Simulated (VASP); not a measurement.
VASP runs on BAs (zinc blende) share one base input (PBE GGA, plane waves, VASP's PBE PAW potentials (set 64)) and change the settings named in each case.

### INCAR
```
# general
SYSTEM =BAs
PREC   =Accurate
ENCUT  =520
LREAL  =.FALSE.   # projection in real space or not
LASPH  =.TRUE.   # aspherical one-centre terms

# electronic loop
EDIFF  =1E-6   # SCF stop (eV)
NELM   =100
ALGO   =Normal
LMAXMIX=4   # l cut-off of mixed one-centre charges

# smearing
ISMEAR =0   # Gaussian
SIGMA  =0.05

# functional
GGA    =PE

# ions
ISIF   =2   # forces and stress, cell fixed

# output
LWAVE  =.FALSE.
LCHARG =.FALSE.
```

KPOINTS:
```
Automatic mesh
0
Gamma
8 8 8
0 0 0
```

### POSCAR
```
BAs
1
    0.0000000000     2.4378000000     2.4378000000
    2.4378000000     0.0000000000     2.4378000000
    2.4378000000     2.4378000000     0.0000000000
B As
1 1
Direct
  0.0000000000   0.0000000000   0.0000000000
  0.2500000000   0.2500000000   0.2500000000
```

POTCAR, in this order: B As (PBE.64 set). Program: vasp_std.

```tsv
change	E (eV/atom)	P (GPa)	plane waves
base run	-5.6983	-4.48	799
PREC = Low	-5.6983	-4.49	799
PREC = Normal	-5.6983	-4.48	799
PREC = Single	-5.6983	-4.48	799
ADDGRID = .TRUE.	-5.6983	-4.48	799
LASPH = .FALSE.	-5.6970	-4.45	799
LREAL = Auto	-5.6983	-4.49	799
```

The compound is BAs in the zinc blende structure. The cell was not relaxed at this level.
